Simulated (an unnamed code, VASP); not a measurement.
# AlAs in two plane-wave programs, part 2 of 2

Wanted: the spread between two codes on one cell, functional and k mesh. The structure shown is the end of the unnamed-code relaxation below.

VASP 6.6.1 and the unnamed code.

So far. Step 3 (VASP: single point, PBEsol, pair 1): The run ends at a pressure of 2.75 GPa.

## 6. VASP: single point, PBEsol, pair 2

Level of this step: PBEsol; plane waves and PAW (As, Al) (VASP).

The same cell, functional, mesh and smearing now go to VASP, with its own data sets.

Contents of INCAR:

```
SYSTEM = AlAs
PREC = Accurate
ENCUT = 500
EDIFF = 1E-06
NELM = 120
ISMEAR = -1
SIGMA = 0.02
LREAL = .FALSE.
ALGO = Normal
GGA = PS
NBANDS = 14
LORBIT = 11
LWAVE = .FALSE.
LCHARG = .FALSE.
ISIF = 2
LASPH = .TRUE.
GGA_COMPAT = .FALSE.
EFERMI = MIDGAP
KPAR = 2
```

Contents of POSCAR:

```
AlAs
1.0
    3.9322049200      0.0000000000      0.0000000000
    0.0000000000      3.9322049200      0.0000000000
    0.0000000000      0.0000000000      5.7843456829
As Al
2 2
Direct
    0.5000000000      0.0000000000      0.7500000000
    0.0000000000      0.5000000000      0.2500000000
    0.0000000000      0.0000000000      0.0000000000
    0.5000000000      0.5000000000      0.5000000000
```

Contents of KPOINTS:

```
Automatic mesh
0
Gamma
7 7 5
0 0 0
```

PAW data sets: As and Al (PBE family, release 64).

Command:

```sh
mpirun -np 2 vasp_std
```

Numbers of over 12 decimals in the logs are rounded to 6 here.

Output:

```text
[banner, memory and clock lines left out]
running    2 mpi-ranks, on    1 nodes
[...]
[... a notice as in an earlier step ...]

 LDA part: xc-table for (Slater+PW92), standard interpolation
 POSCAR, INCAR and KPOINTS ok, starting setup
[...]
entering main loop
       N       E                     dE             d eps       ncg     rms          rms(c)
DAV:   1     0.383638640610E+02    0.38364E+02   -0.55104E+03   840   0.862E+02
DAV:   2    -0.174284755930E+02   -0.55792E+02   -0.50815E+02  1164   0.131E+02
DAV:   3    -0.206065528384E+02   -0.31781E+01   -0.31563E+01  1092   0.320E+01
DAV:   4    -0.206442363145E+02   -0.37683E-01   -0.37678E-01   978   0.428E+00
[...]
DAV:   9    -0.200996803073E+02   -0.11353E-03   -0.58118E-04  1020   0.158E-01    0.570E-02
DAV:  10    -0.200997479648E+02   -0.67657E-04   -0.88643E-05  1024   0.591E-02    0.856E-03
DAV:  11    -0.200997483741E+02   -0.40940E-06   -0.89793E-06  1004   0.167E-02
   1 F= -.20099748E+02 E0= -.20099748E+02  d E =-.453133E-15
```

Parts of OUTCAR (step 6):

```text
  Total        1.4852416      1.4852416      0.1863083      0.0000000      0.0000000      0.0000000
  in kB       26.6060964     26.6060964      3.3374609      0.0000000      0.0000000      0.0000000
  external PRESSURE =      18.8498845 kB  Pullay stress =       0.0000000 kB

 POSITION                                       TOTAL-FORCE (eV/Angst)
 -----------------------------------------------------------------------------------
      1.96610      0.00000      4.33826         0.000000      0.000000     -0.000000
      0.00000      1.96610      1.44609         0.000000      0.000000      0.000000
      0.00000      0.00000      0.00000         0.000000     -0.000000     -0.000000
      1.96610      1.96610      2.89217        -0.000000      0.000000     -0.000000
 -----------------------------------------------------------------------------------
    total drift:                                0.000000     -0.000000      0.000000

  FREE ENERGIE OF THE ION-ELECTRON SYSTEM (eV)
  ---------------------------------------------------
  free  energy   TOTEN  =       -20.0997483741 eV

  energy  without entropy=      -20.0997483741  energy(sigma->0) =      -20.09974837

[... 1 part as in an earlier step ...]

[... 2 further parts left out ...]
[key lines of the parts left out:]
E-fermi :   4.6343
```

The run ends at a pressure of 1.88 GPa.

## 7. Side by side

What differs besides the data sets and the points named for the pairs above, as far as they apply: the data sets hold 36 valence electrons in the unnamed code (on its PAW soft_1 files) and 16 in VASP. Total energies have different zeros and are not compared.

Compared:

```
              quantity  unnamed  VASP  difference
        pressure (GPa)    1.56   1.88       -0.32
gap on the k mesh (eV)   1.295  1.283      +0.013
```

A gap on the mesh is an upper bound, since the band edges may lie between its points.

## 8. The unnamed code: relaxation, PBEsol

This run makes the geometry at which the two programs are then compared. The cell compared in this pair holds 90.40 Å³, against 89.44 Å³ for the pair before.

The structure compared here is the end of the unnamed-code relaxation.

Contents of input.yaml:

```yaml
crystal:
  lattice:
    - [3.97232946, 0.0, 0.0]
    - [0.0, 3.97232946, 0.0]
    - [0.0, 0.0, 5.708513802]
  atoms:
    - { symbol: As, position: [0.5, 0.0, 0.75] }
    - { symbol: As, position: [0.0, 0.5, 0.25] }
    - { symbol: Al, position: [0.0, 0.0, 0.0] }
    - { symbol: Al, position: [0.5, 0.5, 0.5] }
kpoints:
  mp_grid: { grid: [7, 7, 5] }
scf:
  occupations: { method: fermi_dirac, width: 0.02 }
hamiltonian:
  xc: pbesol
  pseudopotentials: { kind: paw, paw: { folder: soft_1 }, xc_functional: pbe }
basis:
  ecutwfc: 600
output:
  forces: true
  stress: true
  write_density: true
  write_potential: true
  elf: true
  volumetric_format: npy
relax:
  f_tol: 0.005
  max_steps: 70
  cell: { stress_tol: 0.02, p_target: 0, fix: [a, b, alpha, beta, gamma] }
```

Command:

```sh
dft run input.yaml --threads 8 --pin off --max-ram 18432MiB --backend cpu --events-out ev --progress --plain --runs-dir out
```

Output:

```text
[...]
Crystal: 4 atoms, lattice volume = 90.077 Å³
Basis set: ecut = 600 eV, 2991 PW (Γ), exchange–correlation on 64×64×96 points (8 copies of the dense FFT grid, shifted against one another)
Bands: 22, of which v1, the nominal top of the filled ones, is band 18 counted from 1 (17 counted from 0)
Symmetry: 16 space group operations
[...]
k-points: 30 of 245 (time reversal used)
[...]
--- Relaxed structure (3 steps of the walk, 3 accepted, 1 SCFs on fresh bases) ---
[...]
cell:  # Å, volume = 90.4027 Å³
    - [3.97232946, 0.0, 0]
    - [0.0, 3.97232946, 0]
    - [0, 0, 5.729161]
  atoms:
    - { symbol: As, position: [0.500000, 0, 0.75] }
    - { symbol: As, position: [0, 0.500000, 0.25] }
    - { symbol: Al, position: [0, 0, 0] }
    - { symbol: Al, position: [0.500000, 0.500000, 0.5] }
[key lines of the parts left out:]
SCF converged after 4 iterations
Free energy (F): -10676.894589 eV
Fermi energy:    6.764166 eV
P = ⅓ Tr σ = 0.7670 GPa (7.670 kbar)
```

Together with a second run for the bands (not shown), it took 8.1 s on 8 threads of Arm Neoverse V1, shared host.

## 9. VASP: single point, PBEsol, pair 3

The same cell, functional, mesh and smearing now go to VASP, with its own data sets.

INCAR is that of step 6.

Contents of POSCAR:

```
AlAs
1.0
    3.9723294600      0.0000000000      0.0000000000
    0.0000000000      3.9723294600      0.0000000000
    0.0000000000      0.0000000000      5.7291607333
As Al
2 2
Direct
    0.5000000000      0.0000000000      0.7500000000
    0.0000000000      0.5000000000      0.2500000000
    0.0000000000      0.0000000000      0.0000000000
    0.5000000000      0.5000000000      0.5000000000
```

KPOINTS is that of step 6.

Command:

```sh
mpirun -np 2 vasp_std
```

Output:

```text
[... set-up lines as in an earlier step ...]
 entering main loop
       N       E                     dE             d eps       ncg     rms          rms(c)
DAV:   1     0.394784237103E+02    0.39478E+02   -0.55266E+03   840   0.861E+02
DAV:   2    -0.173561458226E+02   -0.56835E+02   -0.51864E+02  1142   0.134E+02
DAV:   3    -0.206196001427E+02   -0.32635E+01   -0.32463E+01  1098   0.329E+01
DAV:   4    -0.206587938847E+02   -0.39194E-01   -0.39187E-01   930   0.441E+00
[...]
DAV:   9    -0.201212599728E+02   -0.12045E-03   -0.58021E-04  1068   0.158E-01    0.582E-02
DAV:  10    -0.201213311610E+02   -0.71188E-04   -0.93209E-05   968   0.605E-02    0.875E-03
DAV:  11    -0.201213313194E+02   -0.15842E-06   -0.95698E-06  1064   0.170E-02
   1 F= -.20121331E+02 E0= -.20121331E+02  d E =-.729948E-16
```

Parts of OUTCAR (step 9):

```text
  Total        0.8236039      0.8236039      0.1776453      0.0000000      0.0000000     -0.0000000
  in kB       14.5964574     14.5964574      3.1483489      0.0000000      0.0000000     -0.0000000
  external PRESSURE =      10.7804212 kB  Pullay stress =       0.0000000 kB

 POSITION                                       TOTAL-FORCE (eV/Angst)
 -----------------------------------------------------------------------------------
      1.98616      0.00000      4.29687         0.000000     -0.000000     -0.000000
      0.00000      1.98616      1.43229         0.000000     -0.000000      0.000000
      0.00000      0.00000      0.00000        -0.000000      0.000000     -0.000000
      1.98616      1.98616      2.86458         0.000000     -0.000000     -0.000000
 -----------------------------------------------------------------------------------
    total drift:                                0.000000     -0.000000      0.000000

  FREE ENERGIE OF THE ION-ELECTRON SYSTEM (eV)
  ---------------------------------------------------
  free  energy   TOTEN  =       -20.1213313194 eV

  energy  without entropy=      -20.1213313194  energy(sigma->0) =      -20.12133132

[... 1 part as in an earlier step ...]

[... 2 further parts left out ...]
[key lines of the parts left out:]
E-fermi :   4.5359
```

The run ends at a pressure of 1.08 GPa.

## 10. Differences

What differs besides the data sets and the points named for the pairs above, as far as they apply: the data sets hold 36 valence electrons in the unnamed code (on its PAW soft_1 files) and 16 in VASP. Total energies have different zeros and are not compared.

The two programs side by side:

```
              quantity  unnamed  VASP  difference
        pressure (GPa)    0.77   1.08       -0.31
gap on the k mesh (eV)   1.357  1.346      +0.011
```

A gap on the mesh is an upper bound, since the band edges may lie between its points.

## 11. Results

| Quantity | Value |
| --- | --- |
| difference in gap on the k mesh (single point, PBEsol, pair 1) | 0.013 eV |
| difference in gap on the k mesh (single point, PBEsol, pair 2) | 0.013 eV |
| difference in gap on the k mesh (single point, PBEsol, pair 3) | 0.011 eV |

What this shows: The difference in gap on the k mesh is 0.013 eV (single point, PBEsol, pair 1), within the 0.08 eV picked in this series as the mark of a large difference. The data sets hold unlike numbers of valence electrons (36 in the unnamed code and 16 in VASP), so part of the differences may come from the potentials. 3 further pairs of this series are not shown here. Such differences can come from data sets, numerical settings and the points named under the comparisons, not from the functional's error against experiment.

[Lines on the potential files, build, host, timing and source positions are cut from VASP's logs without a mark.]

[Logs are printed without paths, hosts, clocks, repeated set-up lines and the standing remarks that a program may print on its own settings, such as how far it seeks lower states.]

[Hosts, paths, dates, database ids (printed as entryN), source tags and the programs' standing remarks are cut or masked in the printed files.]

[VASP runs that did not converge can be left out without a line of their own.]
